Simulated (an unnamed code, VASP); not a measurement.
## CsLiCr2Te2S3: VASP and the unnamed code over several settings

```xyz
9
Lattice="3.4216 -5.1807 0.0078 3.4216 5.1807 0.0078 -2.9041 0.0000 7.4309" Properties=species:S:1:pos:R:3 pbc="T T T"
Cs    0.6167    0.0000    0.0649
Li    2.4219    0.0000    4.1212
Cr    0.1728    2.1297    4.1498
Cr    0.1728   -2.1297    4.1498
Te    4.0786    1.5993    2.1688
Te    4.0786   -1.5993    2.1688
S     2.0049   -2.1476    5.4598
S     2.0049    2.1476    5.4598
S     0.0600    0.0000    3.5978
```

The cell was built by a generator and needn't be a form met in nature.

Single points on this cell with VASP 6.6.1 and the unnamed code. Each row is one pair of runs. Alike in all rows: spin: collinear, ferromagnetic start; k mesh: 5 × 5 × 4; smearing: fermi-dirac, width 0.05 eV; VASP's potentials, cutoff: VASP PAW PBE potentials, release 64 (Cs_sv, Li_sv, Cr_pv, Te, S), 520 eV.

| level | unnamed code's potentials, cutoff | gap on the k mesh at the Fermi level (eV), VASP | gap on the k mesh at the Fermi level (eV), the unnamed code | rms of the force components (eV/Å), VASP | rms of the force components (eV/Å), the unnamed code | net moment per atom (μB), VASP | net moment per atom (μB), the unnamed code |
| --- | --- | --- | --- | --- | --- | --- | --- |
| PBE | unnamed-code NC with PseudoDojo standard (PBE files), 1279 eV | none | none | 0.005 | 0.007 | 0.45 | 0.45 |
| PBE | unnamed-code PAW, 420 eV | none | none | 0.005 | 0.005 | 0.45 | 0.45 |
| PBE | JTH PAW, 1230 eV | none | none | 0.005 | 0.026 | 0.45 | 0.45 |
| PBE | unnamed-code PAW earlier set, 1070 eV | none | none | 0.005 | 0.005 | 0.45 | 0.45 |
| PBE | SPMS NC, 871 eV | none | none | 0.005 | 0.036 | 0.45 | 0.45 |

Rms of the force components (eV/Å): the two programs differ by at most 0.0317; net moment per atom (μB): the two programs differ by at most 0.002.

A gap of «none» marks a metal or a gap that the smearing closes.

Caveats: only a ferromagnetic start was run, and an antiferromagnetic order may lie lower in energy (some rows).

Wall times: PBE single point in the unnamed code (5 runs), 28 s to 2 min each on 8 threads. They ran on various AMD EPYC, Arm Neoverse and Intel Xeon processors. Each time covers all that its run computed. The hosts were shared with other jobs. The unnamed code was a development build.
